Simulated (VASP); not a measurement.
All values below come from revPBE GGA, VASP's PBE PAW potentials (set 64) (plane waves; VASP).

A VASP calculation is set up with these files.

**INCAR**
```
# general
SYSTEM  = CoGa
PREC    = Accurate
ENCUT   = 520   # plane-wave cut-off (eV)
LREAL   = .FALSE.   # projection in real space or not
LASPH   = .TRUE.   # aspherical one-centre terms
ICHARG  = 11

# electronic loop
EDIFF   = 1E-7
NELM    = 100
ALGO    = Normal   # blocked Davidson
LMAXMIX = 4

# smearing
ISMEAR  = 0
SIGMA   = 0.05   # width (eV)

# functional
GGA     = RE   # revPBE

# output
LWAVE   = .FALSE.
LCHARG  = .FALSE.
LORBIT  = 11   # lm-projected
```

### POSCAR
```
CoGa
1
    2.9010310063     0.0000000000     0.0000000000
    0.0000000000     2.9010310063     0.0000000000
    0.0000000000     0.0000000000     2.9010310063
Ga Co
1 1
Direct
  0.5000000000   0.5000000000   0.5000000000
  0.0000000000   0.0000000000   0.0000000000
```

KPOINTS:
```
k-points along high-symmetry lines
15
Line-mode
Reciprocal
  0.000000   0.000000   0.000000 ! GAMMA
  0.000000   0.500000   0.000000 ! X

  0.000000   0.500000   0.000000 ! X
  0.500000   0.500000   0.000000 ! M

  0.500000   0.500000   0.000000 ! M
  0.000000   0.000000   0.000000 ! GAMMA

  0.000000   0.000000   0.000000 ! GAMMA
  0.500000   0.500000   0.500000 ! R

  0.500000   0.500000   0.500000 ! R
  0.000000   0.500000   0.000000 ! X

  0.500000   0.500000   0.500000 ! R
  0.500000   0.500000   0.000000 ! M
```

POTCAR, in this order: Ga_d Co (PBE.64 set). Program: vasp_std. Read from the step before: CHGCAR.

What VASP printed:

OSZICAR:
```
       N       E                     dE             d eps       ncg     rms          rms(c)
DAV:   1     0.100413152358E+03    0.10041E+03   -0.10995E+04  2812   0.265E+03
DAV:   2    -0.358147771114E+01   -0.10399E+03   -0.10105E+03  2784   0.354E+02
DAV:   3    -0.856955718261E+01   -0.49881E+01   -0.49531E+01  3372   0.819E+01
DAV:   4    -0.864311383275E+01   -0.73557E-01   -0.73538E-01  3541   0.911E+00
DAV:   5    -0.864515560512E+01   -0.20418E-02   -0.20417E-02  3440   0.130E+00
DAV:   6    -0.864530526656E+01   -0.14966E-03   -0.14966E-03  4033   0.245E-01
DAV:   7    -0.864530624949E+01   -0.98294E-06   -0.98268E-06  3585   0.219E-02
DAV:   8    -0.864530626407E+01   -0.14581E-07   -0.13534E-07  2831   0.248E-03
   1 F= -.86453063E+01 E0= -.86436922E+01  d E =-.322822E-02
```

OUTCAR:
```
 val. band max:        9.6159104124   @ k =   0.2500   0.5000   0.0000

 cond. band min:       9.6366380012   @ k =   0.2143   0.5000   0.0000



 k-point     1 :       0.0000    0.0000    0.0000
  band No.  band energies     occupation
      1      -5.5838      2.00000
      2      -5.5838      2.00000
      3      -5.2605      2.00000
      4      -5.2605      2.00000
      5      -5.2605      2.00000
      6      -2.3062      2.00000
      7       7.1071      2.00000
      8       7.1071      2.00000
      9       8.8495      2.00000
     10       8.8495      2.00000
     11       8.8495      2.00000
     12      14.7079      0.00000
     13      14.7079      0.00000
     14      14.7079      0.00000
     15      20.4120      0.00000

 k-point     2 :       0.0000    0.0357    0.0000
  band No.  band energies     occupation
      1      -5.5832      2.00000
      2      -5.5805      2.00000
      3      -5.2617      2.00000
      4      -5.2617      2.00000
      5      -5.2602      2.00000
      6      -2.2826      2.00000
      7       7.1034      2.00000
      8       7.1098      2.00000
      9       8.8335      2.00000
     10       8.8335      2.00000
     11       8.8496      2.00000
     12      14.4989      0.00000
     13      14.7499      0.00000
     14      14.7499      0.00000
     15      20.4169      0.00000

 k-point     3 :       0.0000    0.0714    0.0000
  band No.  band energies     occupation
      1      -5.5813      2.00000
      2      -5.5710      2.00000
      3      -5.2651      2.00000
      4      -5.2651      2.00000
      5      -5.2595      2.00000
      6      -2.2115      2.00000
      7       7.0900      2.00000
      8       7.1180      2.00000
      9       8.7872      2.00000
     10       8.7872      2.00000
     11       8.8499      2.00000
     12      13.9605      0.00000
     13      14.8742      0.00000
     14      14.8742      0.00000
     15      20.4311      0.00000

...
```

The density is held fixed in this step, so its total energy and stress have no physical meaning. The compound is a metal at this level: the printed band edges are only the levels next to the Fermi level among the k-points of this path, and their distance is no band gap.

The compound is CoGa in the CsCl type structure. It was relaxed first. The run is not spin-polarised, so no magnetic state was tried.
